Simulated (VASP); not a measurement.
A run of VASP 6.6.1 is set up as follows.

The input INCAR:

```
SYSTEM = AlIr
PREC = Accurate
ENCUT = 520
EDIFF = 1E-6
ISMEAR = -1
SIGMA = 0.05
LREAL = .FALSE.
LASPH = .TRUE.
NELM = 100
ALGO = Normal
ISIF = 2
LWAVE = .FALSE.
LCHARG = .FALSE.
GGA = PS
NBANDS = 13
```

KPOINTS

```
regular mesh
0
G
  12 12 12
  0 0 0
```

File POSCAR:

```
AlIr
1.0
    2.9945548500      0.0000000000      0.0000000000
    0.0000000000      2.9945548500      0.0000000000
    0.0000000000      0.0000000000      2.9945548500
Al Ir
1 1
Direct
    0.0000000000      0.0000000000      0.0000000000
    0.5000000000      0.5000000000      0.5000000000
```

Potentials or basis: VASP PAW PBE potentials, release 64 (Al, Ir).

The run is started by

```sh
$ cat potpaw_PBE.64/Al/POTCAR potpaw_PBE.64/Ir/POTCAR > POTCAR
$ mpirun -np 1 vasp_std > vasp.out
```

Predict the band gap on the k mesh.

zero (band 6 reaches 12.09 eV, above the bottom of band 7 at 10.49 eV).

Predict the pressure.

-1.0 GPa.

Caveat: the PAW data sets were made with another functional, which shifts forces and pressure a little; spin-orbit coupling is left out, which moves the levels of the heavy elements.

The PBEsol single point behind this (2 atoms in its input) took 12 s on one MPI rank of Intel Xeon 6975P-C. The host was shared, so the time is rough.
